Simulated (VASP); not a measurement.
# Mo3Ru (a cell with a defect) in VASP: further runs, part 2 of 2

VASP 6.6.1.

### Step 3. Single point, PBE

Input file INCAR:

```
ALGO     = Normal         # electronic algorithm
EDIFF    = 1E-6           # SCF threshold, eV
ENCUT    = 520            # plane-wave cutoff, eV
GGA      = PE             # functional
ISIF     = 2              # what is computed and relaxed
ISMEAR   = 1              # smearing method
LASPH    = T              # aspherical terms in the spheres
LCHARG   = F              # write CHGCAR
LREAL    = F              # projectors in reciprocal space
LWAVE    = F              # write WAVECAR
NBANDS   = 66             # bands
NELM     = 80             # most SCF steps
PREC     = Accurate       # precision mode
SIGMA    = 0.15           # smearing width, eV
```

Input file KPOINTS:

```
k-points
0
Gamma
  3 3 3
```

Input file POSCAR:

```
Mo3Ru
1.0
    4.8966940000      0.0000070000     -0.0010330000
    0.0000070000      4.8982760000     -0.0010270000
   -0.0010330000     -0.0010270000      4.8989890000
Mo Ru
6 2
Direct
    0.2358147192     -0.0014392940      0.4864573320
    0.5560614196      0.8065797899     -0.0094260736
    0.7283176560      1.0139734574      0.4741473604
    0.4827810398      0.2832940840      0.0019397177
    0.0554732037      0.4646654395      0.7662694314
   -0.0113689835      0.0170661327      0.0229293805
    0.9952846568      0.4829389340      0.2718177378
    0.5216217089      0.5059543026      0.4941275537
```

Potentials or basis: VASP PAW PBE potentials, release 64 (Mo_sv, Ru_pv).

Launch:

```sh
$ cat potpaw_PBE.64/Mo_sv/POTCAR potpaw_PBE.64/Ru_pv/POTCAR > POTCAR
$ mpirun -np 1 vasp_std > vasp.out
```

OUTCAR:

```text
EDIFF = 1E-6
   ENCUT = 520
   GGA = PE
   ISIF = 2
   ISMEAR = 1
   LASPH = T
   LREAL = F
   NELM = 80
   PREC = Accurate

 ion  position               nearest neighbor table
   1  0.236  0.999  0.486-   3 2.41   3 2.49   6 2.57   8 2.79   5 2.81   7 2.85   8 2.85   6 2.90
                             7 2.98   4 3.01   2 3.04   2 3.07   5 3.08   4 3.13
   2  0.556  0.807  0.991-   6 2.36   4 2.36   4 2.59   3 2.71   8 2.85   3 2.85   8 2.88   6 2.97
                             7 3.01   1 3.04   1 3.07   5 3.16   5 3.16
   3  0.728  0.014  0.474-   1 2.41   1 2.49   6 2.55   8 2.62   8 2.69   2 2.71   7 2.82   2 2.85
                             4 2.92   6 2.97   7 3.08   5 3.08   4 3.14   5 3.44
   4  0.483  0.283  0.002-   2 2.36   5 2.55   2 2.59   8 2.65   8 2.72   6 2.75   6 2.80   7 2.90
                             3 2.92   7 3.00   1 3.01   1 3.13   3 3.14   5 3.16
   5  0.055  0.465  0.766-   7 2.44   7 2.50   6 2.55   4 2.55   8 2.65   1 2.81   8 2.94   6 3.00
                             3 3.08   1 3.08   4 3.16   2 3.16   2 3.16   3 3.44
   6  0.989  0.017  0.023-   2 2.36   5 2.55   3 2.55   1 2.57   7 2.59   4 2.75   4 2.80   7 2.89
                             1 2.90   2 2.97   3 2.97   5 3.00
   7  0.995  0.483  0.272-   5 2.44   5 2.50   8 2.57   6 2.59   8 2.80   3 2.82   1 2.85   6 2.89
                             4 2.90   1 2.98   4 3.00   2 3.01   3 3.08
   8  0.522  0.506  0.494-   7 2.57   3 2.62   5 2.65   4 2.65   3 2.69   4 2.72   1 2.79   7 2.80
                             2 2.85   1 2.85   2 2.88   5 2.94

  LATTYP: Found a triclinic cell.
 ALAT       =     4.8982761077
 B/A-ratio  =     1.4146129904
 C/A-ratio  =     1.7314643929
 COS(alpha) =     0.0000544868
 COS(beta)  =     0.5773052822
 COS(gamma) =     0.7072035736

  Lattice vectors:

 A1 = (  -0.0000070000,  -4.8982760000,   0.0010270000)
 A2 = (  -0.0010400000,  -4.8993030000,   4.9000160000)
 A3 = (  -4.8956680000,  -4.8972560000,  -4.8969290000)

Analysis of symmetry for initial positions (statically):
=====================================================================
 Subroutine PRICEL returns:
 Original cell was already a primitive cell.

 Routine SETGRP: Setting up the symmetry group for a
 triclinic supercell.

 Subroutine GETGRP returns: Found  1 space group operations
 (whereof  1 operations were pure point group operations)
 out of a pool of  2 trial point group operations.

The static configuration has the point symmetry C_1 .

Analysis of symmetry for dynamics (positions and initial velocities):
=====================================================================
 Subroutine PRICEL returns:
 Original cell was already a primitive cell.

 Routine SETGRP: Setting up the symmetry group for a
 triclinic supercell.

 Subroutine GETGRP returns: Found  1 space group operations
 (whereof  1 operations were pure point group operations)
 out of a pool of  2 trial point group operations.

The dynamic configuration has the point symmetry C_1 .

 Subroutine INISYM returns: Found  1 space group operations
 (whereof  1 operations are pure point group operations),
 and found     1 'primitive' translations

----------------------------------------------------------------------------------------

                                     Primitive cell

  volume of cell :     117.5040

[... 70 lines left out ...]
 -0.333333 -0.333333  0.333333      2.000000
   k-points           NKPTS =     14   k-points in BZ     NKDIM =     14   number of bands    NBANDS=     66
   number of dos      NEDOS =    301   number of ions     NIONS =      8
   total plane-waves  NPLWV =  46656
   dimension x,y,z NGX =    36 NGY =   36 NGZ =   36
   dimension x,y,z NGXF=    72 NGYF=   72 NGZF=   72
   ions per type =               6   2
   NGX,Y,Z   is equivalent  to a cutoff of  12.22, 12.22, 12.22 a.u.
   NGXF,Y,Z  is equivalent  to a cutoff of  24.44, 24.44, 24.43 a.u.
 SYSTEM =  unknown system
   PREC   = accura    normal or accurate (medium, high low for compatibility)
   ISTART =      0    job   : 0-new  1-cont  2-samecut
   ICHARG =      2    charge: 1-file 2-atom 10-const
   ISPIN  =      1    spin polarized calculation?
   LNONCOLLINEAR =      F non collinear calculations
   LSORBIT =      F    spin-orbit coupling
   LASPH  =      T    aspherical Exc in radial PAW
   ENCUT  =  520.0 eV  38.22 Ry    6.18 a.u.   9.10  9.11  9.11*2*pi/ulx,y,z
   NELM   =     80;   NELMIN=  2; NELMDL= -5     # of ELM steps
   EDIFF  = 0.1E-05   stopping-criterion for ELM
   LREAL  =      F    real-space projection
   EDIFFG = 0.1E-04   stopping-criterion for IOM
   NSW    =      0    number of steps for IOM
   IBRION =     -1    ionic relax: 0-MD 1-quasi-New 2-CG
   NFREE  =      0    steps in history (QN), initial steepest desc. (CG)
   ISIF   =      2    stress and relaxation
   ISYM   =      2    0-nonsym 1-usesym 2-fastsym
   POTIM  = 0.5000    time-step for ionic-motion
   TEBEG  =    0.0;   TEEND  =   0.0 temperature during run
   PSTRESS=    0.0 pullay stress
   NELECT =     112.0000    total number of electrons
   NUPDOWN=      -1.0000    fix difference up-down
   EMIN   =  10.00;   EMAX   =-10.00  energy-range for DOS
   EFERMI =   0.00;   METHOD = LEGACY
   ISMEAR =     1;   SIGMA  =   0.15  broadening in eV -4-tet -1-fermi 0-gaus
   EFERMI_NEDOS =   21; number of points for ismear=-14 and -15
   IALGO  =     38    algorithm
   IMIX   =      4    mixing-type and parameters
     AMIX     =   0.40;   BMIX     =  1.00
     AMIX_MAG =   1.60;   BMIX_MAG =  1.00
  volume/ion in A,a.u.               =      14.69        99.12
  Fermi-wavevector in a.u.,A,eV,Ry     =   1.611128  3.044590 35.317083  2.595732
  Thomas-Fermi vector in A             =   2.706568
   LORBIT       =      0    0 simple, 1 ext, 2 COOP (PROOUT), +10 PAW based schemes
   GGA     = PE    functional components
   LHFCALC =     F    Hartree Fock is set to
   AEXX    =    0.0000 exact exchange contribution
   IVDW    =     0    specifies the selected vdW correction
   LEPSILON=     F    determine dielectric tensor
   LRPA    =     F    only Hartree local field effects (RPA)
 non-spin polarized calculation
 Methfessel and Paxton  Order N= 1 SIGMA  =   0.15
  energy-cutoff  :      520.00
  volume of cell :      117.50
 maximum number of plane-waves:      3171
   NGX = 19   NGY = 19   NGZ = 19

 number of electron     111.9999978 magnetization

 Free energy of the ion-electron system (eV)
  ---------------------------------------------------
  ext. energy  EPLUGINS =         0.00000000
  ---------------------------------------------------
  free energy    TOTEN  =       -81.34886709 eV

  energy without entropy =      -81.34131442  energy(sigma->0) =      -81.34634953

 E-fermi :  12.9447     XC(G=0): -13.6634

 val. band max:       12.9428857725   @ k =   0.3333   0.3333   0.0000
 cond. band min:      12.9594445135   @ k =   0.0000   0.0000   0.3333
 fundamental gap:      0.0165587409
 Fermi energy:        12.9447230347

 k-point     1 :       0.0000    0.0000    0.0000
  band No.  band energies     occupation
      1     -48.1463      2.00000
      2     -47.9896      2.00000
      3     -47.9294      2.00000
      4     -47.6734      2.00000
      5     -47.6594      2.00000
      6     -47.5015      2.00000
[... 955 lines left out ...]
     65      15.0704     -0.00000
     66      15.2015     -0.00000

------------------------ aborting loop because EDIFF is reached ----------------------------------------

  FORCE on cell =-STRESS in cart. coord.  units (eV):
  Direction    XX          YY          ZZ          XY          YZ          ZX
  --------------------------------------------------------------------------------------
  -------------------------------------------------------------------------------------
  Total       17.9808051     15.0425991     18.0026814     -0.0144336     -0.2902933     -0.8609750
  in kB      245.1698558    205.1071598    245.4681414     -0.1968032     -3.9581752    -11.7394697
  external PRESSURE =     231.9150524 kB  Pullay stress =       0.0000000 kB

 VOLUME and BASIS-vectors are now :
 -----------------------------------------------------------------------------
  energy-cutoff  :      520.00
  volume of cell :      117.50
      direct lattice vectors                 reciprocal lattice vectors
     4.896694000  0.000007000 -0.001033000     0.204219427 -0.000000283  0.000043062
     0.000007000  4.898276000 -0.001027000    -0.000000283  0.204153470  0.000042798
    -0.001033000 -0.001027000  4.898989000     0.000043062  0.000042798  0.204123767

 POSITION                                       TOTAL-FORCE (eV/Angst)
 -----------------------------------------------------------------------------------
      1.15422      4.89073      2.38188         0.367684     -0.880894      1.493714
      2.72185      3.94984      4.85141        -3.062436     -3.068687     -0.463813
      3.56586      0.06796      2.32208         1.045345     -0.291466      3.040169
      2.36403      1.38765      0.00871         1.020873      0.552349     -0.167299
      0.27085      2.27527      3.75341        -1.875738      2.933620     -0.419035
      4.84100      0.08358      0.11129         2.620885     -1.791355     -2.695647
      4.87333      2.36530      1.33011         0.950913      1.796287     -1.043732
      2.55372      2.47780      2.41967        -1.067527      0.750147      0.255644
 -----------------------------------------------------------------------------------
    total drift:                                0.000404      0.000089      0.001309

  FREE ENERGIE OF THE ION-ELECTRON SYSTEM (eV)
  ---------------------------------------------------
  free  energy   TOTEN  =       -81.3488670870 eV

  energy  without entropy=      -81.3413144195  energy(sigma->0) =      -81.34634953
```

Wall time 58 s (1 thread of AMD EPYC 9R45 (Zen 5), shared host); peak memory 0.21 GiB.

What came out:

```
Free energy            : -81.3489 eV
Pressure               : 23.2 GPa
Largest force          : 4.360 eV/Å
Band gap on the k mesh : none (metal or under the smearing width)
```

Forces on the atoms (eV/Å):
```
Mo   0.368 -0.881  1.494
Mo  -3.062 -3.069 -0.464
Mo   1.045 -0.291  3.040
Mo   1.021  0.552 -0.167
Mo  -1.876  2.934 -0.419
Mo   2.621 -1.791 -2.696
Ru   0.951  1.796 -1.044
Ru  -1.068  0.750  0.256
```

Stress tensor (GPa, compression positive):
```
24.52 -0.02 -1.17
-0.02 20.51 -0.40
-1.17 -0.40 24.55
```

Caveat: the k mesh is coarse (spacing up to 0.43 Å⁻¹), so the values aren't converged; so large a pressure means that the cell lies far from this level's equilibrium, or that cutoff or potentials fall short.

### Step 4. Single point, PBE

Input file INCAR:

```
PREC = Accurate
ENCUT = 520
EDIFF = 1E-6
ISMEAR = 1
SIGMA = 0.15
LREAL = F
LASPH = T
NELM = 80
ALGO = Normal
ISIF = 2
LWAVE = F
LCHARG = F
GGA = PE
NBANDS = 66
```

Input file KPOINTS:

```
regular mesh
0
Gamma
  3 3 3
```

Input file POSCAR:

```
Mo3Ru
1.0
    4.8966940000      0.0000070000     -0.0010330000
    0.0000070000      4.8982760000     -0.0010270000
   -0.0010330000     -0.0010270000      4.8989890000
Mo Ru
6 2
Direct
    0.2427595324     -0.0116915813      0.4928014256
    0.5561276330      0.8051787536     -0.0295449942
    0.7239749421      1.0245461615      0.4975089911
    0.4905287885      0.2862153821      0.0013346957
    0.0649072059      0.4720517968      0.7647918471
   -0.0137130293     -0.0013993629      0.0072428000
    1.0044089575      0.4907782130      0.2630699076
    0.5083872969      0.5166515781      0.5098188147
```

Launch:

```sh
$ cat potpaw_PBE.64/Mo_sv/POTCAR potpaw_PBE.64/Ru_pv/POTCAR > POTCAR
$ mpirun -np 1 vasp_std > vasp.out
```

Run time: 58 s. Hardware: 1 thread of AMD EPYC 9R45 (Zen 5), shared host; peak memory 0.21 GiB.

The run converged. Its results:

* Free energy: -81.7482 eV
* Pressure: 21.8 GPa
* Largest force: 4.663 eV/Å
* Band gap on the k mesh: none (metal or under the smearing width)

Forces on the atoms (eV/Å):
```
Mo  -0.935  0.439  0.318
Mo  -3.279 -2.894  1.617
Mo   2.113 -0.571 -0.069
Mo   0.635  0.103  0.790
Mo  -2.481  1.741 -0.465
Mo   3.164  0.131 -0.435
Ru   0.316  0.851 -0.402
Ru   0.467  0.199 -1.354
```

Stress tensor (GPa, compression positive):
```
23.74  0.08 -0.07
 0.08 19.98 -1.01
-0.07 -1.01 21.56
```

Levels at points of the mesh, in eV from the Fermi level:
| k point | band 53 | band 54 | band 55 | band 56 | band 57 | band 58 | band 59 | band 60 |
| --- | --- | --- | --- | --- | --- | --- | --- | --- |
| (0.00, 0.00, 0.00) | -1.20 | -1.07 | -0.90 | 0.05 | 0.23 | 0.44 | 0.58 | 1.07 |

Caveat: the k mesh is coarse (spacing up to 0.43 Å⁻¹), so the values aren't converged; so large a pressure means that the cell lies far from this level's equilibrium, or that cutoff or potentials fall short.
